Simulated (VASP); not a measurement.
# SnI$_{2}$ in VASP 6.6.1, single-point calculation

INCAR

```
ENCUT = 520
ISIF = 2
LCHARG = .FALSE.
NBANDS = 21
EDIFF = 1E-7
NELM = 58
LREAL = .FALSE.
LASPH = .TRUE.
METAGGA = M06L
IBRION = -1
SIGMA = 0.02
LWAVE = .FALSE.
ISMEAR = -1
NSW = 0
PREC = Accurate
```

KPOINTS

```
KPOINTS created by Atomic Simulation Environment
0
Gamma
6 6 6
0 0 0
```

POSCAR

```
Sn I
 1.0000000000000000
    -0.0000000000000000    3.9144023983881313    3.9144023983881313
     3.9144023983881313    0.0000000000000000    3.9144023983881313
     3.9144023983881313    3.9144023983881313   -0.0000000000000000
 Sn  I
   1   2
Cartesian
 -0.0000000000000000  0.0000000000000000  0.0000000000000000
  1.9572011991940657  1.9572011991940657  1.9572011991940657
  5.8716035975821965  5.8716035975821974  5.8716035975821974
```

The recommended PBE PAW datasets give the neutral cell 28 valence electrons.

Command

```
mpirun -np 1 vasp_std
```

OSZICAR

```
N       E                     dE             d eps       ncg     rms          rms(c)
DAV:   1    -0.203721469441E+11   -0.20372E+11   -0.18477E+11  1344   0.772E+08
DAV:   2    -0.306040981316E+11   -0.10232E+11   -0.10011E+11  1004   0.586E+09
DAV:   3    -0.312709812393E+11   -0.66688E+09   -0.64296E+09  1090   0.143E+09
DAV:   4    -0.313669698857E+11   -0.95989E+08   -0.78158E+08  1324   0.442E+08
DAV:   5    -0.313828921011E+11   -0.15922E+08   -0.14638E+08  1278   0.132E+08    0.183E+02
DAV:   6     0.873310318740E+03    0.31383E+11   -0.10367E+05  1344   0.122E+03    0.154E+02
DAV:   7     0.590477646292E+02   -0.81426E+03   -0.11983E+04   947   0.641E+02    0.169E+02
DAV:   8    -0.153808360469E+07   -0.15381E+07   -0.14811E+07  1216   0.100E+04    0.166E+02
DAV:   9     0.920385152122E+03    0.15390E+07   -0.59924E+04   847   0.211E+03    0.992E+01
DAV:  10    -0.688770880022E+02   -0.98926E+03   -0.97170E+03  1031   0.602E+02    0.483E+02
...
DAV:  50    -0.299268096512E+03   -0.56828E+03   -0.65452E+03   813   0.152E+03    0.258E+02
DAV:  51    -0.893918985773E+06   -0.89362E+06   -0.84806E+06  1008   0.141E+04    0.229E+02
DAV:  52     0.594908617946E+03    0.89451E+06   -0.62139E+04   909   0.192E+03    0.824E+01
DAV:  53    -0.274268295778E+05   -0.28022E+05   -0.26343E+05  1334   0.108E+03    0.219E+02
DAV:  54     0.149829069797E+03    0.27577E+05   -0.60735E+04  1021   0.168E+03    0.238E+02
DAV:  55    -0.456700491030E+06   -0.45685E+06   -0.43790E+06  1168   0.496E+03    0.254E+02
DAV:  56     0.407673585868E+03    0.45711E+06   -0.65616E+04  1081   0.179E+03    0.161E+02
DAV:  57    -0.313035323058E+05   -0.31711E+05   -0.29607E+05  1324   0.122E+03    0.210E+02
DAV:  58     0.290600832746E+03    0.31594E+05   -0.62250E+04   934   0.162E+03
   1 F= 0.29060083E+03 E0= 0.29060115E+03  d E =-.637406E-03
```

Standard output (part)

```
POSCAR found type information on POSCAR SnI
 POSCAR found :  2 types and       3 ions
 LDA part: xc-table for (None), standard interpolation
 POSCAR, INCAR and KPOINTS ok, starting setup
 WAVECAR not read
 entering main loop
|     The electronic self-consistency was not achieved in the given           |
|     number of steps (NELM). The forces and other quantities evaluated       |
|     might not be reliable so examine the results carefully. If you find     |
|     spurious results, we suggest increasing NELM, if you were close to      |
|     convergence or switching to a different ALGO or adjusting the           |
|     density mixing parameters otherwise.                                    |
```

It didn't converge.

The run took about 10 min on one core of a shared host (Intel Xeon Platinum 8488C) and held 0.3 GiB at most.
